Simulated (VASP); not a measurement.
Level of theory: r2SCAN meta-GGA, VASP's PBE PAW potentials (set 64) (plane waves; VASP).

VASP ran on this input.

### INCAR
```
! general
SYSTEM  = Ge
PREC    = Accurate
ENCUT   = 400
LREAL   = .False.
LASPH   = .True.

! electronic loop
EDIFF   = 1E-6
NELM    = 100
ALGO    = Normal
LMAXMIX = 4
LMIXTAU = .True.

! smearing
ISMEAR  = 1
SIGMA   = 0.1

! functional
METAGGA = R2SCAN

! ions
IBRION  = 2
NSW     = 60
ISIF    = 3
EDIFFG  = -0.02

! output
LWAVE   = .False.
LCHARG  = .False.
```

**KPOINTS**
```
Automatic mesh
0
Gamma
6 6 6
```

**POSCAR**
```
Ge
1
   -3.4554884692     3.4554884692     3.4554884692
    3.4554884692    -3.4554884692     3.4554884692
    3.4554884692     3.4554884692    -3.4554884692
Ge
8
Direct
  0.5000000000   0.0000000000   0.7951197858
  0.5000000000   1.0000000000   0.2048802142
  0.7048802142   0.7048802142   0.7048802142
  0.2951197858   0.2951197858   0.2951197858
  0.0000000000   0.7951197858   0.5000000000
  0.0000000000   0.2048802142   0.5000000000
  0.7951197858   0.5000000000   0.0000000000
  0.2048802142   0.5000000000   0.0000000000
```

POTCAR, in this order: Ge_d (PBE.64 set). Program: vasp_std.

The resulting files:

**OSZICAR**
```
       N       E                     dE             d eps       ncg     rms          rms(c)
DAV:   1     0.116049272864E+04    0.11605E+04   -0.45675E+04  2866   0.431E+03
DAV:   2     0.125465498177E+03   -0.10350E+04   -0.10022E+04  2412   0.985E+02
DAV:   3    -0.994931005206E+02   -0.22496E+03   -0.21591E+03  2500   0.249E+02
DAV:   4    -0.119487484194E+03   -0.19994E+02   -0.19417E+02  2778   0.819E+01
DAV:   5    -0.120156678577E+03   -0.66919E+00   -0.66396E+00  2736   0.166E+01    0.635E+00
DAV:   6    -0.112254674889E+03    0.79020E+01   -0.15381E+00  2784   0.125E+01    0.344E+00
DAV:   7    -0.105667253861E+03    0.65874E+01   -0.16978E+00  2610   0.807E+00    0.130E+00
DAV:   8    -0.108656912524E+03   -0.29897E+01   -0.67801E-01  2514   0.388E+00    0.731E-01
DAV:   9    -0.109465183733E+03   -0.80827E+00   -0.31183E-01  2569   0.234E+00    0.274E-01
DAV:  10    -0.109568963010E+03   -0.10378E+00   -0.15769E-01  2527   0.213E+00    0.196E-01
DAV:  11    -0.109559899638E+03    0.90634E-02   -0.25120E-02  2521   0.742E-01    0.157E-01
DAV:  12    -0.109570246027E+03   -0.10346E-01   -0.99697E-03  2546   0.435E-01    0.649E-02
DAV:  13    -0.109576888032E+03   -0.66420E-02   -0.18636E-03  2615   0.217E-01    0.510E-02
DAV:  14    -0.109577430191E+03   -0.54216E-03   -0.53646E-04  3141   0.149E-01    0.125E-02
DAV:  15    -0.109579033999E+03   -0.16038E-02   -0.86364E-04  2828   0.185E-01    0.137E-02
DAV:  16    -0.109579068126E+03   -0.34127E-04   -0.28580E-05  2624   0.362E-02    0.132E-02
DAV:  17    -0.109579063281E+03    0.48453E-05   -0.50903E-07  1541   0.473E-03    0.126E-02
DAV:  18    -0.109579210505E+03   -0.14722E-03   -0.17244E-05  1764   0.238E-02    0.117E-02
DAV:  19    -0.109579238998E+03   -0.28493E-04   -0.80765E-06  1792   0.148E-02    0.161E-02
DAV:  20    -0.109579242040E+03   -0.30415E-05   -0.13708E-06  1664   0.742E-03    0.211E-02
DAV:  21    -0.109579279311E+03   -0.37271E-04   -0.49731E-06  1931   0.185E-02    0.952E-03
DAV:  22    -0.109579307554E+03   -0.28243E-04   -0.11201E-05  2216   0.224E-02    0.125E-02
DAV:  23    -0.109579321641E+03   -0.14087E-04   -0.11708E-05  2103   0.234E-02    0.545E-03
DAV:  24    -0.109579320951E+03    0.69053E-06   -0.80223E-07  1378   0.555E-03
   1 F= -.10957932E+03 E0= -.10957868E+03  d E =-.109579E+03
       N       E                     dE             d eps       ncg     rms          rms(c)
DAV:   1    -0.109925456602E+03   -0.34613E+00   -0.10504E+01  3248   0.304E+01    0.364E+00
DAV:   2    -0.109701181475E+03    0.22428E+00   -0.89824E-01  2949   0.882E+00    0.184E+00
DAV:   3    -0.109592837691E+03    0.10834E+00   -0.19607E-01  2975   0.407E+00    0.394E-01
DAV:   4    -0.109598088149E+03   -0.52505E-02   -0.45700E-02  2436   0.161E+00    0.216E-01
DAV:   5    -0.109603677487E+03   -0.55893E-02   -0.64876E-03  2452   0.546E-01    0.878E-02
DAV:   6    -0.109604060288E+03   -0.38280E-03   -0.11495E-03  2557   0.168E-01    0.452E-02
DAV:   7    -0.109604193876E+03   -0.13359E-03   -0.60952E-04  2469   0.131E-01    0.112E-02
DAV:   8    -0.109604404131E+03   -0.21026E-03   -0.22338E-04  2454   0.810E-02    0.369E-03
DAV:   9    -0.109604468607E+03   -0.64476E-04   -0.27172E-05  1764   0.263E-02    0.198E-03
DAV:  10    -0.109604465977E+03    0.26303E-05   -0.17402E-06  2079   0.686E-03    0.414E-04
DAV:  11    -0.109604468697E+03   -0.27203E-05   -0.48893E-07  1399   0.413E-03    0.219E-04
DAV:  12    -0.109604467597E+03    0.10997E-05   -0.67885E-08  1293   0.171E-03    0.140E-04
DAV:  13    -0.109604467815E+03   -0.21810E-06   -0.96518E-09  1278   0.753E-04
   2 F= -.10960447E+03 E0= -.10960370E+03  d E =-.251469E-01
       N       E                     dE             d eps       ncg     rms          rms(c)
DAV:   1    -0.109642839489E+03   -0.38372E-01   -0.11372E+00  3456   0.963E+00    0.121E+00
DAV:   2    -0.109616673179E+03    0.26166E-01   -0.83860E-02  2946   0.269E+00    0.613E-01
DAV:   3    -0.109604809397E+03    0.11864E-01   -0.21282E-02  2966   0.135E+00    0.134E-01
DAV:   4    -0.109605126838E+03   -0.31744E-03   -0.50529E-03  2439   0.550E-01    0.711E-02
DAV:   5    -0.109605818319E+03   -0.69148E-03   -0.86139E-04  2430   0.184E-01    0.295E-02
DAV:   6    -0.109605923896E+03   -0.10558E-03   -0.17646E-04  2487   0.642E-02    0.148E-02
DAV:   7    -0.109605968287E+03   -0.44391E-04   -0.68852E-05  2457   0.433E-02    0.422E-03
DAV:   8    -0.109605984581E+03   -0.16294E-04   -0.22216E-05  2091   0.252E-02    0.121E-03
DAV:   9    -0.109605995008E+03   -0.10427E-04   -0.27934E-06  1795   0.988E-03    0.607E-04
DAV:  10    -0.109605994072E+03    0.93664E-06   -0.18199E-07  1532   0.259E-03
   3 F= -.10960599E+03 E0= -.10960524E+03  d E =-.266731E-01
       N       E                     dE             d eps       ncg     rms          rms(c)
DAV:   1    -0.109643484770E+03   -0.37490E-01   -0.21005E+00  3808   0.102E+01    0.120E+00
DAV:   2    -0.109619229022E+03    0.24256E-01   -0.84822E-02  2732   0.259E+00    0.620E-01
DAV:   3    -0.109607871373E+03    0.11358E-01   -0.20698E-02  2973   0.131E+00    0.136E-01
DAV:   4    -0.109608139950E+03   -0.26858E-03   -0.49290E-03  2480   0.534E-01    0.771E-02
DAV:   5    -0.109607335626E+03    0.80432E-03   -0.21351E-03  2432   0.221E-01    0.350E-02
DAV:   6    -0.109608633292E+03   -0.12977E-02   -0.91582E-04  2430   0.134E-01    0.133E-02
DAV:   7    -0.109608674158E+03   -0.40865E-04   -0.47960E-05  2478   0.340E-02    0.468E-03
DAV:   8    -0.109608660773E+03    0.13384E-04   -0.15703E-05  1761   0.234E-02    0.640E-04
DAV:   9    -0.109608683783E+03   -0.23010E-04   -0.48770E-06  1744   0.126E-02    0.431E-04
DAV:  10    -0.109608682764E+03    0.10190E-05   -0.21645E-07  1583   0.295E-03    0.198E-04
DAV:  11    -0.109608682966E+03   -0.20228E-06   -0.35241E-08  1248   0.138E-03
   4 F= -.10960868E+03 E0= -.10960843E+03  d E =-.268889E-02
       N       E                     dE             d eps       ncg     rms          rms(c)
DAV:   1    -0.109610692766E+03   -0.20100E-02   -0.10618E-01  3808   0.236E+00    0.267E-01
DAV:   2    -0.109609464240E+03    0.12285E-02   -0.42264E-03  2721   0.579E-01    0.138E-01
DAV:   3    -0.109608842702E+03    0.62154E-03   -0.10389E-03  2973   0.293E-01    0.297E-02
DAV:   4    -0.109608888992E+03   -0.46290E-04   -0.24792E-04  2477   0.120E-01    0.170E-02
DAV:   5    -0.109608848607E+03    0.40385E-04   -0.98801E-05  2432   0.485E-02    0.777E-03
DAV:   6    -0.109608928181E+03   -0.79574E-04   -0.42698E-05  2422   0.294E-02    0.293E-03
DAV:   7    -0.109608926718E+03    0.14630E-05   -0.27687E-06  1752   0.819E-03    0.107E-03
DAV:   8    -0.109608933006E+03   -0.62884E-05   -0.72156E-07  1475   0.483E-03    0.159E-04
DAV:   9    -0.109608931067E+03    0.19390E-05   -0.18350E-07  1287   0.245E-03    0.706E-05
DAV:  10    -0.109608931815E+03   -0.74836E-06   -0.16563E-08  1233   0.937E-04
   5 F= -.10960893E+03 E0= -.10960858E+03  d E =-.293774E-02
```

### OUTCAR
```
------------------------ aborting loop because EDIFF is reached ----------------------------------------
  FORCE on cell =-STRESS in cart. coord.  units (eV):
  Direction    XX          YY          ZZ          XY          YZ          ZX
  --------------------------------------------------------------------------------------
  Total       -0.0017521     -0.0017521     -0.0017521     -0.0000000     -0.0000000      0.0000000
  in kB       -0.0166854     -0.0166854     -0.0166854     -0.0000000     -0.0000000      0.0000000
  external PRESSURE =      -0.0166854 kB  Pullay stress =       0.0000000 kB
  volume of cell :      168.25
      direct lattice vectors                 reciprocal lattice vectors
    -3.477720766  3.477720766  3.477720766     0.000000000  0.143772325  0.143772325
     3.477720766 -3.477720766  3.477720766     0.143772325  0.000000000  0.143772325
     3.477720766  3.477720766 -3.477720766     0.143772325  0.143772325  0.000000000
 POSITION                                       TOTAL-FORCE (eV/Angst)
 -----------------------------------------------------------------------------------
      1.03856      4.51628     -1.03856        -0.001469     -0.001469      0.001469
     -1.03856      2.43916      1.03856         0.001469      0.001469     -0.001469
      2.43916      2.43916      2.43916         0.001469      0.001469      0.001469
      1.03856      1.03856      1.03856        -0.001469     -0.001469     -0.001469
      4.51628     -1.03856      1.03856        -0.001469      0.001469     -0.001469
      2.43916      1.03856     -1.03856         0.001469     -0.001469      0.001469
     -1.03856      1.03856      4.51628         0.001469     -0.001469     -0.001469
      1.03856     -1.03856      2.43916        -0.001469      0.001469      0.001469
 -----------------------------------------------------------------------------------
    total drift:                               -0.000000     -0.000000      0.000000
  FREE ENERGIE OF THE ION-ELECTRON SYSTEM (eV)
  ---------------------------------------------------
  free  energy   TOTEN  =      -109.6089318154 eV

  energy  without entropy=     -109.6078636037  energy(sigma->0) =     -109.60857574

 reached required accuracy - stopping structural energy minimisation
```
(Selected blocks of OUTCAR.)

### CONTCAR
```
Ge
   1.00000000000000
    -3.4777207655752136    3.4777207655752136    3.4777207655752136
     3.4777207655752136   -3.4777207655752136    3.4777207655752136
     3.4777207655752136    3.4777207655752136   -3.4777207655752136
  Ge
     8
Direct
     0.5000000000000000    0.0000000000000000    0.7986324844608554
     0.5000000000000000    0.0000000000000000    0.2013675155391445
     0.7013675155391446    0.7013675155391446    0.7013675155391446
     0.2986324844608555    0.2986324844608555    0.2986324844608555
     0.0000000000000000    0.7986324844608554    0.5000000000000000
     0.0000000000000000    0.2013675155391445    0.5000000000000000
     0.7986324844608554    0.5000000000000000    0.0000000000000000
     0.2013675155391445    0.5000000000000000    0.0000000000000000
```

File OUTCAR:
```
 val. band max:        5.4269918271   @ k =   0.5000   0.5000   0.3333

 cond. band min:       5.4979231117   @ k =   0.1667  -0.1667   0.3333


 Fermi energy:         5.4744888254

 k-point     1 :       0.0000    0.0000    0.0000
  band No.  band energies     occupation
      1     -20.0967      2.00000
      2     -20.0882      2.00000
      3     -20.0882      2.00000
      4     -20.0882      2.00000
      5     -20.0696      2.00000
      6     -20.0696      2.00000
      7     -20.0661      2.00000
      8     -20.0661      2.00000
      9     -20.0223      2.00000
     10     -20.0223      2.00000
     11     -20.0223      2.00000
     12     -19.9606      2.00000
     13     -19.9606      2.00000
     14     -19.9606      2.00000
     15     -19.9296      2.00000
     16     -19.9296      2.00000
     17     -19.9296      2.00000
     18     -19.9106      2.00000
     19     -19.9106      2.00000
     20     -19.8938      2.00000
     21     -19.8938      2.00000
     22     -19.8938      2.00000
     23     -19.8688      2.00000
     24     -19.8688      2.00000
     25     -19.8688      2.00000
     26     -19.8526      2.00000
     27     -19.8255      2.00000
     28     -19.8255      2.00000
     29     -19.8113      2.00000
     30     -19.8113      2.00000
     31     -19.8112      2.00000
     32     -19.8083      2.00000
     33     -19.8083      2.00000
     34     -19.8083      2.00000
     35     -19.7920      2.00000
     36     -19.7920      2.00000
     37     -19.7920      2.00000
     38     -19.7210      2.00000
     39     -19.7210      2.00000
     40     -19.7210      2.00000
     41      -8.0231      2.00000
     42      -4.1976      2.00000
     43      -3.6685      2.00000
     44      -3.6685      2.00000
     45      -3.6685      2.00000
     46      -1.6950      2.00000
     47      -1.6949      2.00000
     48      -1.6949      2.00000
     49       0.7558      2.00000
     50       0.7558      2.00000
     51       1.7511      2.00000
...
```

The structure comes from a computed database's Ge entry (Ia-3); how it stands against other phases isn't given here. This run relaxes it. Symmetry was kept, so distortions that lower it aren't found. The start is the result of an earlier pass.
